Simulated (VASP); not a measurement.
OSZICAR of a VASP run on Tb (hcp):

File OSZICAR:
```
       N       E                     dE             d eps       ncg     rms          rms(c)
DAV:   1     0.428177093129E+02    0.42818E+02   -0.88559E+03  1976   0.123E+03
DAV:   2    -0.687226651204E+01   -0.49690E+02   -0.48622E+02  2071   0.261E+02
DAV:   3    -0.903217552699E+01   -0.21599E+01   -0.20201E+01  2699   0.315E+01
DAV:   4    -0.907852328099E+01   -0.46348E-01   -0.45925E-01  2304   0.456E+00
DAV:   5    -0.907973517907E+01   -0.12119E-02   -0.12103E-02  2813   0.608E-01    0.240E+01
DAV:   6    -0.908358032784E+01   -0.38451E-02   -0.20540E-02  2410   0.123E+00    0.143E+01
DAV:   7    -0.909333785628E+01   -0.97575E-02   -0.37636E-02  2337   0.167E+00    0.219E-01
DAV:   8    -0.909304562803E+01    0.29223E-03   -0.20608E-03  2356   0.373E-01    0.626E-02
DAV:   9    -0.909305070049E+01   -0.50725E-05   -0.21078E-04  2466   0.115E-01    0.316E-02
DAV:  10    -0.909304430125E+01    0.63992E-05   -0.31558E-05  2341   0.420E-02    0.383E-02
DAV:  11    -0.909304529098E+01   -0.98973E-06   -0.42094E-06  2286   0.157E-02    0.110E-03
DAV:  12    -0.909304554295E+01   -0.25197E-06   -0.34950E-07  2416   0.488E-03    0.369E-03
DAV:  13    -0.909304542152E+01    0.12143E-06   -0.34392E-08  1333   0.148E-03    0.730E-04
DAV:  14    -0.909304540561E+01    0.15907E-07   -0.73181E-09  1333   0.787E-04
   1 F= -.98258779E+01 E0= -.98257504E+01  d E =-.982588E+01
       N       E                     dE             d eps       ncg     rms          rms(c)
DAV:   1    -0.909384027445E+01   -0.79485E-03   -0.28992E-02  1986   0.126E+00    0.107E-01
DAV:   2    -0.909346304629E+01    0.37723E-03   -0.49350E-04  2321   0.191E-01    0.690E-02
DAV:   3    -0.909330028622E+01    0.16276E-03   -0.21250E-04  2432   0.114E-01    0.348E-02
DAV:   4    -0.909330118423E+01   -0.89801E-06   -0.31334E-05  2502   0.418E-02    0.169E-02
DAV:   5    -0.909330118455E+01   -0.32333E-09   -0.72385E-07  2433   0.661E-03
   2 F= -.98261250E+01 E0= -.98258815E+01  d E =-.247054E-03
       N       E                     dE             d eps       ncg     rms          rms(c)
DAV:   1    -0.909455946508E+01   -0.12583E-02   -0.64958E-02  1986   0.188E+00    0.161E-01
DAV:   2    -0.909370598748E+01    0.85348E-03   -0.11120E-03  2301   0.287E-01    0.106E-01
DAV:   3    -0.909334302175E+01    0.36297E-03   -0.47110E-04  2427   0.169E-01    0.556E-02
DAV:   4    -0.909334460696E+01   -0.15852E-05   -0.69332E-05  2487   0.624E-02    0.260E-02
DAV:   5    -0.909334462885E+01   -0.21884E-07   -0.16523E-06  2556   0.999E-03    0.307E-03
DAV:   6    -0.909334455733E+01    0.71520E-07   -0.19097E-07  2024   0.326E-03
   3 F= -.98261579E+01 E0= -.98257424E+01  d E =-.280027E-03
       N       E                     dE             d eps       ncg     rms          rms(c)
DAV:   1    -0.909357708474E+01   -0.23246E-03   -0.10844E-02  1986   0.769E-01    0.659E-02
DAV:   2    -0.909343435443E+01    0.14273E-03   -0.18484E-04  2301   0.118E-01    0.435E-02
DAV:   3    -0.909337425474E+01    0.60100E-04   -0.78336E-05  2417   0.698E-02    0.227E-02
DAV:   4    -0.909337461528E+01   -0.36054E-06   -0.11900E-05  2503   0.258E-02    0.107E-02
DAV:   5    -0.909337470873E+01   -0.93452E-07   -0.26195E-07  1869   0.407E-03
   4 F= -.98261919E+01 E0= -.98258448E+01  d E =-.314008E-03
```

Which electronic solver shows in the log?

It is blocked Davidson (ALGO = Normal, or the opening steps of other solvers). The INCAR had ALGO = Normal.

Can the final energy be trusted as converged?

Self-consistency was reached. It stopped with EDIFF = 1E-7, NELM = 100, NSW = 30 and EDIFFG = -0.01 after 4 ionic steps (PBE GGA with D3 dispersion (Becke-Johnson damping), plane waves, VASP's PBE PAW potentials (set 64)). The 4f electrons are frozen in the core of the lanthanide potential, so the 4f levels and their magnetism are missing. The run has no spin polarisation, though real Tb is magnetic at low temperature.

The material is elemental Tb in the hcp structure. This run relaxes the cell's shape and the atoms at fixed volume, so the volume itself wasn't optimised. The remaining pressure is small (-0.14 GPa), so the cell is close to its equilibrium volume at this level. Symmetry was kept, so distortions that lower it aren't found.
